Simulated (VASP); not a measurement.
A cell of Cd (hcp) near equilibrium:

```yaml
crystal:
  lattice:
    - [1.49657, -2.59213, 0.00000]
    - [1.49657, 2.59213, 0.00000]
    - [0.00000, 0.00000, 5.85101]
  atoms:
    - { symbol: Cd, position: [0.33333, 0.66667, 0.25000] }
    - { symbol: Cd, position: [0.66667, 0.33333, 0.75000] }
```

Computed with PBE GGA, VASP's PBE PAW potentials (set 64) (plane waves; VASP 6.6.1), on a Γ-centred 14×14×6 k-mesh with 0.1 eV Methfessel–Paxton smearing. Stresses in Cd are sensitive to both settings, and their convergence wasn't tested here, so the values shouldn't be used to derive elastic constants.

```csv
run,ΔE (meV/atom),σxx,σyy,σzz,"largest shear component, with its sign (GPa)",largest force (eV/Å)
as it is,0.0,0.94,0.94,1.17,0.00,0.000
after one change,-1.3,-0.58,-0.80,-0.34,0.00,0.008
```
Stress is in GPa, positive when the cell is compressed.

**Question.** Which change was made?
A. biaxial strain of +2.0 % in the yz plane
B. biaxial strain of +0.5 % in the xy plane
C. biaxial strain of -3.0 % in the xz plane

**Answer.** A, biaxial strain of +2.0 % in the yz plane

The crystal is elemental Cd in the hcp structure.
